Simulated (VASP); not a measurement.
```yaml
crystal:
  lattice:
    - [0.00000, 3.06492, 3.06492]
    - [3.06492, 0.00000, 3.06492]
    - [3.06492, 3.06492, 0.00000]
  atoms:
    - { symbol: Hg, position: [0.00000, 0.00000, 0.00000] }
    - { symbol: Se, position: [0.25000, 0.25000, 0.25000] }
```

Level of theory: r2SCAN meta-GGA, VASP's PBE PAW potentials (set 64) (plane waves; VASP). Numerical set-up: 520 eV cut-off, 10×10×10 Γ-centred mesh, first-order Methfessel-Paxton smearing of 0.10 eV, potentials Hg Se.

### Question
Give the stress tensor in GPa (positive for a compressed cell).

### Answer

```
1.63  0.00  0.00
0.00  1.63  0.00
0.00  0.00  1.63
```
The pressure is its mean diagonal, 1.63 GPa.

The compound is HgSe in the zinc blende structure. This cell is one point of a volume scan, at 0.97 of the reference volume.
